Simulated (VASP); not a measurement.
# BiAs: what each functional gives, and what it costs, part 4 of 9

Wanted: bands and gap of BiAs from one functional after another. The cell is invented: it takes the structure of a Materials Project entry for AsP (space group 160 there), with some of its atoms replaced by other elements, volume scaled by an estimate. It may not be a known or stable phase. LASPH is on for some levels and off for others; the table marks which.

VASP 6.6.1, plane waves and PAW; the level of theory is named at each step.

Still holding for the runs below: Spin-orbit coupling is off here; with elements this heavy it splits and shifts levels by tenths of an eV or more.

So far, least gap on mesh and path (eV): step 4 (bands, level PBE, k 4×4×4) 0.0801; step 5 (bands, level LDA, k 4×4×4) 0.0302; step 7 (bands, level r2SCAN, k 4×4×4) 0.216. The relaxed cell has a = 4.253, c = 11.048 Å (conventional setting).

**8. Bands with TB-mBJ, k 4×4×4**

This step: TB-mBJ; plane waves and PAW (Bi_d, As); invented cell (VASP 6.6.1).

TB-mBJ is a local potential fitted to gaps: it costs far less than a hybrid but gives no energy.

File INCAR:

```
SYSTEM = BiAs
PREC = Accurate
ENCUT = 400
EDIFF = 1E-06
NELM = 150
ISMEAR = 0
SIGMA = 0.02
LREAL = .FALSE.
ALGO = Normal
METAGGA = MBJ
LASPH = .TRUE.
NBANDS = 22
LORBIT = 11
LWAVE = .FALSE.
LCHARG = .FALSE.
KPAR = 4
```

File POSCAR:

```
BiAs
1.0
    2.1264006924      1.2276782936      3.6825905750
   -2.1264006924      1.2276782936      3.6825905750
    0.0000000000     -2.4553565871      3.6825905750
Bi As
1 1
Direct
    0.2317986543      0.2317986543      0.2317986543
    0.7682013457      0.7682013457      0.7682013457
```

File KPOINTS:

```
Automatic mesh
0
Gamma
4 4 4
0 0 0
```

File KPOINTS_OPT:

```
Line mode
16
Line-mode
Reciprocal
  0.00000000   0.00000000   0.00000000 GAMMA
  0.50000000   0.00000000   0.00000000 L

  0.50000000   0.00000000   0.00000000 L
  0.50000000   0.24075861  -0.24075861 B1

  0.75924139   0.50000000   0.24075861 B
  0.50000000   0.50000000   0.50000000 Z

  0.50000000   0.50000000   0.50000000 Z
  0.00000000   0.00000000   0.00000000 GAMMA

  0.00000000   0.00000000   0.00000000 GAMMA
  0.37037930   0.00000000  -0.37037930 X

  0.62962070   0.37037930   0.00000000 Q
  0.50000000   0.50000000   0.00000000 F

  0.50000000   0.50000000   0.00000000 F
  0.62962070   0.62962070   0.24075861 P1

  0.62962070   0.62962070   0.24075861 P1
  0.50000000   0.50000000   0.50000000 Z

  0.50000000   0.00000000   0.00000000 L
  0.75924139   0.37037930   0.37037930 P
```

Potentials, in the order of the species: Bi_d and As (PBE family, release 64).

Run with:

```sh
$ mpirun -np 4 vasp_std
```

Numbers of over 12 decimals in the logs are rounded to 6 here.

Output:

```text
[... set-up lines as in an earlier step ...]
 entering main loop
       N       E                     dE             d eps       ncg     rms          rms(c)
DAV:   1     0.147717553626E+04    0.14772E+04   -0.83030E+03   578   0.808E+02
DAV:   2     0.132119192402E+04   -0.15598E+03   -0.14921E+03   596   0.266E+02
DAV:   3     0.130818068650E+04   -0.13011E+02   -0.12934E+02   682   0.767E+01
DAV:   4     0.130782169891E+04   -0.35899E+00   -0.35874E+00   714   0.134E+01
[...]
DAV:  36     0.130887214881E+04   -0.41115E-05   -0.11634E-10   322   0.612E-05    0.106E-05
DAV:  37     0.130887214640E+04   -0.24165E-05   -0.89347E-11   316   0.514E-05    0.721E-06
DAV:  38     0.130887214568E+04   -0.71969E-06   -0.25776E-11   322   0.267E-05
   1 F= 0.13088721E+04 E0= 0.13088721E+04  d E =-.305247E-15
 Start KPOINTS_OPT (optional k-point list driver)
k-point batch [1-13\144]
       N       E                     dE             ncg
DAV:   1    -0.276976737810E+02   -0.26962E+04      572
DAV:   2    -0.206212086684E+04   -0.20344E+04      632
DAV:   3    -0.223661346302E+04   -0.17449E+03      668
DAV:   4    -0.224185302841E+04   -0.52396E+01      808
DAV:   5    -0.224202727352E+04   -0.17425E+00      814
DAV:   6    -0.224203305213E+04   -0.57786E-02      818
DAV:   7    -0.224203317839E+04   -0.12626E-03      888
DAV:   8    -0.224203317940E+04   -0.10081E-05      570
DAV:   9    -0.224203317950E+04   -0.10017E-06      502
[...]
k-point batch [144-144\144]
       N       E                     dE             ncg
DAV:   1     0.663402315762E+04   -0.56184E+03       44
DAV:   2     0.648116013938E+04   -0.15286E+03       52
DAV:   3     0.646810434484E+04   -0.13056E+02       50
DAV:   4     0.646770090211E+04   -0.40344E+00       56
DAV:   5     0.646767987177E+04   -0.21030E-01       56
DAV:   6     0.646767720132E+04   -0.26704E-02       80
DAV:   7     0.646767719767E+04   -0.36470E-05       56
DAV:   8     0.646767719757E+04   -0.10807E-06       64
```

The job ended after 95 s (4 MPI ranks of Intel Xeon Platinum 8488C (Sapphire Rapids), shared host; peak memory 0.67 GiB).

From OUTCAR (step 8):

```text
  Total      -47.9284733    -47.9284953    -47.9258724      0.0000000     -0.0000000      0.0000000
  in kB    -1331.2812269  -1331.2818372  -1331.2089825      0.0000000     -0.0000000      0.0000000
  external PRESSURE =   -1331.2573488 kB  Pullay stress =       0.0000000 kB

 POSITION                                       TOTAL-FORCE (eV/Angst)
 -----------------------------------------------------------------------------------
      0.00000      0.00000      2.56086         0.000000     -0.000000     -0.125142
      0.00000      0.00000      8.48691         0.000000      0.000000      0.125142
 -----------------------------------------------------------------------------------
    total drift:                                0.000000     -0.000002     -0.879763

  FREE ENERGIE OF THE ION-ELECTRON SYSTEM (eV)
  ---------------------------------------------------
  free  energy   TOTEN  =      1308.8721456784 eV

  energy  without entropy=     1308.8721456784  energy(sigma->0) =     1308.87214568

[... 2 parts as in an earlier step ...]

[... 1 further part left out ...]
[key lines of the parts left out:]
E-fermi :   5.4552
```

This functional is a potential without an energy, so its energies, forces and stress mean nothing and are not read.

Electronic bands along the path, in eV, zero at the valence-band top; v1 is the highest filled band, c1 the lowest empty one:

```csv
point,v4,v3,v2,v1,c1,c2,c3,c4
Γ,-6.40,-1.48,-1.43,-1.43,2.79,3.51,3.51,6.55
0.53 of the way,-8.16,-1.50,-1.49,-0.84,1.54,2.10,2.26,6.33
L,-10.22,-1.51,-1.41,-0.08,0.26,1.04,1.46,8.71
0.53 of the way,-10.17,-3.70,-2.54,-1.06,1.21,3.48,4.24,7.16
B1,-9.78,-4.29,-4.15,-0.50,1.37,5.23,5.29,7.24
jump to B,-9.78,-4.29,-4.15,-0.50,1.37,5.23,5.29,7.24
0.47 of the way,-9.37,-3.73,-2.86,-0.16,0.94,3.88,4.40,7.09
Z,-9.45,-0.94,-0.94,-0.54,1.03,1.03,1.27,8.11
0.53 of the way,-7.73,-1.28,-1.28,-0.92,2.05,2.27,2.27,6.28
Γ,-6.40,-1.48,-1.43,-1.43,2.79,3.51,3.51,6.55
0.53 of the way,-8.57,-2.96,-0.98,-0.67,1.07,1.42,4.07,6.01
X,-9.86,-4.59,-2.53,-2.48,3.27,3.68,5.54,6.02
jump to Q,-9.86,-4.59,-2.53,-2.48,3.27,3.68,5.54,6.02
0.47 of the way,-9.24,-4.79,-2.92,-2.91,3.19,4.81,5.52,6.63
F,-8.95,-4.82,-3.11,-3.08,2.74,5.47,6.21,6.93
0.53 of the way,-9.14,-4.79,-2.98,-2.81,2.94,4.88,5.84,6.68
P1,-9.47,-4.63,-2.66,-2.27,3.03,3.86,5.73,6.14
0.53 of the way,-9.38,-3.28,-1.75,-0.97,1.86,2.18,3.92,7.07
Z,-9.45,-0.94,-0.94,-0.54,1.03,1.03,1.27,8.11
jump to L,-10.22,-1.51,-1.41,-0.08,0.26,1.04,1.46,8.71
0.53 of the way,-9.98,-3.38,-2.08,-1.44,1.92,2.46,3.80,6.77
P,-9.47,-4.63,-2.66,-2.27,3.03,3.86,5.73,6.14
```

Of the projections kept (Bi, As), the largest for each band there; the rest of the weight can lie on other orbitals:

```csv
point,v4,v3,v2,v1,c1,c2,c3,c4
Γ,As 0.53,As 0.60,As 0.59,As 0.59,Bi 0.69,Bi 0.70,Bi 0.70,Bi 0.60
L,As 0.67,As 0.57,As 0.59,As 0.66,Bi 0.72,Bi 0.66,Bi 0.67,As 0.65
B1,As 0.69,Bi 0.53,Bi 0.53,As 0.62,Bi 0.69,As 0.64,As 0.61,Bi 0.72
B,As 0.69,Bi 0.53,Bi 0.53,As 0.62,Bi 0.69,As 0.64,As 0.61,Bi 0.72
Z,As 0.55,As 0.65,As 0.65,As 0.51,Bi 0.75,Bi 0.75,Bi 0.51,As 0.53
Γ,As 0.53,As 0.60,As 0.59,As 0.59,Bi 0.69,Bi 0.70,Bi 0.70,Bi 0.60
```

The electronic bands as a text plot (rows in eV, shown from -8.0 to 6.3 only; labels by their first letter):

```
    6.0 | +++                     ++   ++++   ++ ++++++        ++
    5.4 |             +++                    + +++++   +
    4.8 |            +  ++                  +   +   +          +
    4.2 |           +     +                +         +  +
    3.6 |+         ++     ++        +++++++    ++     +  +    + +
    3.0 |+++               +       +++++      +  +++++++       ++
    2.4 | ++++    ++        +     ++   ++    +          + +  +++
    1.8 |   ++++ ++         ++  ++       ++ +            +  +++
    1.2 |     +++++++++++++  +++         +++              ++++
    0.6 |      +++         +++                            + +
    0.0 |       **       ****                             *
   -0.6 |    ***     ****    *****       ***             * **
   -1.2 |****  ******       *****************           * ** **
   -1.8 |********* *        *        ****   **        ***** ** *
   -2.4 |         * *      *             *    **     ***     ****
   -2.9 |          *      **              *     ******   *
   -3.5 |           ***  **                **           *     *
   -4.1 |            *****                   *         *       *
   -4.7 |                                     *********         *
   -5.3 |
   -5.9 |
   -6.5 |**                         ***
   -7.1 |  *                       *   **
   -7.7 |   *                     *      *
         Γ      L     B|B     Z      Γ        X|Q F  P    Z|L   P
```

The gap is 0.26 eV, indirect. Against PBE that is +0.18 eV; this run took 2.0 times the core time.

**9. Starting orbitals for the hybrid with PBE, k 4×4×4**

This step: PBE; plane waves and PAW (Bi_d, As); invented cell (VASP 6.6.1).

A hybrid converges badly from random orbitals, so a cheap semilocal run writes a WAVECAR on the same mesh first.

File INCAR:

```
SYSTEM = BiAs
PREC = Accurate
ENCUT = 400
EDIFF = 1E-05
NELM = 100
ISMEAR = 0
SIGMA = 0.02
LREAL = .FALSE.
ALGO = Normal
GGA = PE
NBANDS = 16
LORBIT = 11
LWAVE = .TRUE.
LCHARG = .FALSE.
KPAR = 4
```

POSCAR is that of step 8.

KPOINTS is that of step 8.

Run with:

```sh
$ mpirun -np 4 vasp_std
```

Output:

```text
[... set-up lines as in an earlier step ...]
 entering main loop
       N       E                     dE             d eps       ncg     rms          rms(c)
DAV:   1     0.138187528677E+03    0.13819E+03   -0.91835E+03   416   0.111E+03
DAV:   2     0.392235300946E+00   -0.13780E+03   -0.13549E+03   456   0.303E+02
DAV:   3    -0.863517502726E+01   -0.90274E+01   -0.90104E+01   528   0.836E+01
DAV:   4    -0.882794673071E+01   -0.19277E+00   -0.19272E+00   544   0.143E+01
DAV:   5    -0.883405547947E+01   -0.61087E-02   -0.61087E-02   544   0.216E+00    0.227E+00
DAV:   6    -0.867315236764E+01    0.16090E+00   -0.58483E-01   608   0.426E+00    0.120E+00
DAV:   7    -0.867514888624E+01   -0.19965E-02   -0.60395E-02   512   0.121E+00    0.583E-01
DAV:   8    -0.867564688859E+01   -0.49800E-03   -0.61687E-03   536   0.650E-01    0.982E-02
DAV:   9    -0.867561659668E+01    0.30292E-04   -0.13612E-03   568   0.247E-01    0.534E-02
DAV:  10    -0.867562796318E+01   -0.11367E-04   -0.15171E-04   544   0.724E-02    0.266E-02
DAV:  11    -0.867563079276E+01   -0.28296E-05   -0.34445E-05   432   0.413E-02
   1 F= -.86756308E+01 E0= -.86756308E+01  d E =-.317896E-11
 writing wavefunctions
```

Run time: 12 s. Hardware: 4 MPI ranks; peak memory 0.6 GiB; 24 s of CPU time.

Parts of OUTCAR (step 9):

```text
   k-points           NKPTS =     13   k-points in BZ     NKDIM =     13   number of bands    NBANDS=     16

   NELECT =      20.0000    total number of electrons

 E-fermi :   5.4665

 k-point     1 :       0.0000    0.0000    0.0000
  band No.  band energies     occupation
    ...
      6      -7.8036      2.00000
      7      -1.0401      2.00000
      8       4.0893      2.00000
      9       4.1856      2.00000
     10       4.1856      2.00000
     11       8.2298      0.00000
     12       8.9410      0.00000
     13       8.9410      0.00000
     14      11.9355      0.00000
     15      11.9356      0.00000
    ...

  Total       -0.0430921     -0.0430921     -0.1421623     -0.0000000     -0.0000000      0.0000000
  in kB       -1.1969433     -1.1969439     -3.9487603     -0.0000000     -0.0000000      0.0000000
  external PRESSURE =      -2.1142158 kB  Pullay stress =       0.0000000 kB

 POSITION                                       TOTAL-FORCE (eV/Angst)
 -----------------------------------------------------------------------------------
      0.00000      0.00000      2.56086         0.000000     -0.000000     -0.174645
      0.00000      0.00000      8.48691         0.000000      0.000000      0.174645
 -----------------------------------------------------------------------------------
    total drift:                                0.000000     -0.000002     -0.000871

  FREE ENERGIE OF THE ION-ELECTRON SYSTEM (eV)
  ---------------------------------------------------
  free  energy   TOTEN  =        -8.6756307928 eV

  energy  without entropy=       -8.6756307928  energy(sigma->0) =       -8.67563079

[... 8 parts as in an earlier step ...]

[... 8 further parts left out ...]
```

This step gave:

| Item | Value |
| --- | --- |
| SCF cycles | 11 |
| bands | 16 |
| free energy (TOTEN) | -8.676 eV |
| Fermi energy | 5.466 eV |
| pressure | -0.2114 GPa |
| valence top at k | 0.5, 0, 0 |
| gap on the k-mesh | 0.1817 eV |
| least direct gap on the k-mesh | 0.1817 eV |

Force by atom:

```csv
atom,x (eV/Å),y (eV/Å),z (eV/Å),size
Bi1,0.000,0.000,-0.175,0.175
As2,0.000,0.000,0.175,0.175
```

The run ends at a pressure of -0.21 GPa, with forces up to 0.17 eV/Å.

**10. Bands with HSE06, k 4×4×4**

This step: HSE06; plane waves and PAW (Bi_d, As); invented cell (VASP 6.6.1).

HSE06 mixes in a quarter of exact exchange at short range, at far higher cost; in semiconductors this cures much of the gap error, while metals seldom gain.

File INCAR:

```
SYSTEM = BiAs
PREC = Accurate
ENCUT = 400
EDIFF = 1E-06
NELM = 100
ISMEAR = 0
SIGMA = 0.02
LREAL = .FALSE.
ALGO = Normal
LHFCALC = .TRUE.
AEXX = 0.25
GGA = PE
HFSCREEN = 0.2
LASPH = .TRUE.
NBANDS = 16
PRECFOCK = Fast
LORBIT = 11
LWAVE = .FALSE.
LCHARG = .FALSE.
KPAR = 4
```

POSCAR is that of step 9.

KPOINTS is that of step 9.

Edit KPOINTS_OPT of step 8 so:

```diff
@@ -1,3 +1,3 @@
 Line mode
-16
+6
 Line-mode
```

The run starts from files that an earlier step left in the folder.

Run with:

```sh
$ mpirun -np 4 vasp_std
```

Output:

```text
[banner, memory and clock lines left out]
running    4 mpi-ranks, on    1 nodes
[...]
LDA part: xc-table for (Slater+PW92), standard interpolation
 found WAVECAR, reading the header
 POSCAR, INCAR and KPOINTS ok, starting setup
[...]
reading WAVECAR
 the WAVECAR file was read successfully
 initial charge from wavefunction
 entering main loop
       N       E                     dE             d eps       ncg     rms          rms(c)
DAV:   1    -0.103012830083E+02   -0.10301E+02   -0.55808E-01   424   0.682E+00    0.170E+00
DAV:   2    -0.103092602637E+02   -0.79773E-02   -0.33206E-02   472   0.982E-01    0.115E+00
DAV:   3    -0.103088777792E+02    0.38248E-03   -0.21604E-03   632   0.259E-01    0.648E-01
DAV:   4    -0.103086111480E+02    0.26663E-03   -0.27861E-04   584   0.100E-01    0.367E-01
DAV:   5    -0.103085514041E+02    0.59744E-04   -0.12292E-04   568   0.611E-02    0.204E-01
DAV:   6    -0.103085363928E+02    0.15011E-04   -0.23734E-05   568   0.335E-02    0.114E-01
DAV:   7    -0.103085323375E+02    0.40554E-05   -0.65526E-06   520   0.165E-02    0.630E-02
DAV:   8    -0.103085324167E+02   -0.79257E-07   -0.24383E-06   464   0.813E-03
   1 F= -.10308532E+02 E0= -.10308532E+02  d E =-.765248E-29
 Start KPOINTS_OPT (optional k-point list driver)
k-point batch [1-13\54]
       N       E                     dE             ncg
DAV:   1    -0.390376758982E+03   -0.58731E+04      416
DAV:   2    -0.244905746276E+04   -0.20587E+04      448
DAV:   3    -0.261034899479E+04   -0.16129E+03      512
DAV:   4    -0.261519653501E+04   -0.48475E+01      544
DAV:   5    -0.261533523912E+04   -0.13870E+00      600
DAV:   6    -0.261534257024E+04   -0.73311E-02      648
DAV:   7    -0.261534266029E+04   -0.90044E-04      576
DAV:   8    -0.261534266101E+04   -0.71963E-06      424
[...]
k-point batch [53-54\54]
       N       E                     dE             ncg
DAV:   1     0.576634419928E+04   -0.13276E+04       64
DAV:   2     0.544584305744E+04   -0.32050E+03       72
DAV:   3     0.542244375141E+04   -0.23399E+02       72
DAV:   4     0.542181409597E+04   -0.62966E+00       80
DAV:   5     0.542179484607E+04   -0.19250E-01       80
DAV:   6     0.542179364153E+04   -0.12045E-02       96
DAV:   7     0.542179362679E+04   -0.14744E-04       80
DAV:   8     0.542179362665E+04   -0.13449E-06       64
```

The job ended after 6 min (4 MPI ranks; peak memory 1 GiB; 23 min of CPU time).

Parts of OUTCAR (step 10):

```text
 POSITION                                       TOTAL-FORCE (eV/Angst)
 -----------------------------------------------------------------------------------
      0.00000      0.00000      2.56086         0.000000     -0.000000     -0.415350
      0.00000      0.00000      8.48691         0.000000      0.000000      0.415350
 -----------------------------------------------------------------------------------
    total drift:                                0.000001      0.000007     -0.000476

  FREE ENERGIE OF THE ION-ELECTRON SYSTEM (eV)
  ---------------------------------------------------
  free  energy   TOTEN  =       -10.3085324167 eV

  energy  without entropy=      -10.3085324167  energy(sigma->0) =      -10.30853242

[... 1 part as in an earlier step ...]

[... 2 further parts left out ...]
[key lines of the parts left out:]
E-fermi :   5.3302
```

The k-mesh is coarse for exact exchange; levels may shift by about 0.1 eV on a finer one.

Electronic bands along the path, in eV, zero at the valence-band top; v1 is the highest filled band, c1 the lowest empty one:

```csv
point,v4,v3,v2,v1,c1,c2,c3,c4
Γ,-7.03,-1.68,-1.58,-1.58,3.17,3.98,3.98,6.99
0.40 of the way,-8.29,-1.68,-1.65,-1.18,2.29,2.89,3.06,6.25
L,-11.42,-1.70,-1.63,-0.14,0.25,1.19,1.69,9.05
0.60 of the way,-11.39,-4.49,-3.28,-1.13,1.41,4.42,5.13,7.40
B1,-10.91,-4.94,-4.78,-0.56,1.58,5.71,5.77,7.78
jump to B,-10.91,-4.94,-4.78,-0.56,1.58,5.71,5.77,7.78
0.40 of the way,-10.46,-4.54,-3.62,-0.20,1.18,4.80,5.20,7.51
Z,-10.57,-1.06,-1.06,-0.67,1.23,1.23,1.37,8.44
0.60 of the way,-8.24,-1.46,-1.46,-1.15,2.46,2.88,2.88,6.43
Γ,-7.03,-1.68,-1.58,-1.58,3.17,3.98,3.98,6.99
0.40 of the way,-8.66,-2.71,-1.12,-0.86,1.60,2.06,4.19,5.95
X,-10.99,-5.29,-2.90,-2.83,3.70,4.13,5.83,6.66
jump to Q,-10.99,-5.29,-2.90,-2.83,3.70,4.13,5.83,6.66
0.40 of the way,-10.35,-5.50,-3.29,-3.26,3.53,5.20,5.86,7.25
F,-9.92,-5.56,-3.53,-3.52,2.84,6.13,6.78,7.65
0.60 of the way,-10.21,-5.51,-3.34,-3.15,3.17,5.34,6.23,7.31
P1,-10.54,-5.34,-3.02,-2.61,3.35,4.37,6.04,6.80
0.60 of the way,-10.49,-3.39,-1.80,-0.88,1.74,2.26,3.97,7.64
Z,-10.57,-1.06,-1.06,-0.67,1.23,1.23,1.37,8.44
jump to L,-11.42,-1.70,-1.63,-0.14,0.25,1.19,1.69,9.05
0.60 of the way,-11.07,-4.19,-2.46,-1.84,2.40,3.04,4.74,6.86
P,-10.54,-5.34,-3.02,-2.61,3.35,4.37,6.04,6.80
```

Of the projections kept (Bi, As), the largest for each band there; the rest of the weight can lie on other orbitals:

```csv
point,v4,v3,v2,v1,c1,c2,c3,c4
Γ,Bi 0.51,As 0.60,As 0.59,As 0.59,Bi 0.69,Bi 0.70,Bi 0.70,Bi 0.60
L,As 0.54,As 0.57,As 0.59,As 0.63,Bi 0.70,Bi 0.68,Bi 0.68,As 0.69
B1,As 0.56,Bi 0.54,Bi 0.53,As 0.61,Bi 0.69,As 0.67,As 0.63,Bi 0.70
B,As 0.56,Bi 0.54,Bi 0.53,As 0.61,Bi 0.69,As 0.67,As 0.63,Bi 0.70
Z,Bi 0.51,As 0.65,As 0.65,Bi 0.51,Bi 0.76,Bi 0.76,Bi 0.51,As 0.56
Γ,Bi 0.51,As 0.60,As 0.59,As 0.59,Bi 0.69,Bi 0.70,Bi 0.70,Bi 0.60
```

The electronic bands as a text plot (rows in eV, shown from -8.0 to 5.9 only; labels by their first letter):

```
    5.7 |            ++++                ++ ++++++
    5.1 |           +    ++                +    +   +   +
    4.5 |           +      +                         +        + +
    3.9 |++        +               ++++++++   ++      ++ +     +
    3.3 |++++              +         ++++       ++  +++++    +  +
    2.8 | +++     ++        +     +++  ++   ++    ++    + +   ++
    2.2 |  ++++                 +++      ++ ++           +  +++
    1.6 |    ++++++ +++++   ++++         +++             +++ +
    1.0 |       ++++     +++ ++                           +++
    0.4 |      +++          +
   -0.2 |       **      *****                             *
   -0.7 |    ***  *  ***     *****       ***             * **
   -1.3 |****     ***       ****************            * ** *
   -1.9 |********* *                 ****   **        ** ** ***
   -2.5 |         *        **            **          ****   * ***
   -3.1 |           *                         ***   **       * **
   -3.6 |          *     ***               *     ***     *
   -4.2 |           *** *                               *     *
   -4.8 |            ******                 **                 *
   -5.4 |                                     **********        *
   -6.0 |
   -6.5 |
   -7.1 |**                        ****
   -7.7 |                              **
         Γ      L     B|B     Z      Γ        X|Q F  P    Z|L   P
```

The gap is 0.25 eV, indirect. Against PBE that is +0.17 eV; this run took 7.5 times the core time, on fewer points of the path.

(Part 4 of 9 ends here.)

[Lines on the potential files, build, host, timing and source positions are cut from VASP's logs without a mark.]

[Logs are printed without paths, hosts, clocks, repeated set-up lines and the standing remarks that a program may print on its own settings, such as how far it seeks lower states.]

[Hosts, paths, dates, database ids (printed as entryN), source tags and the programs' standing remarks are cut or masked in the printed files.]

[A measured line is paired with the nearest computed mode of its activity, which favours agreement.]

[In band tables of VASP the shares of atoms and orbitals are scaled to a sum of 1 inside the atoms' spheres.]
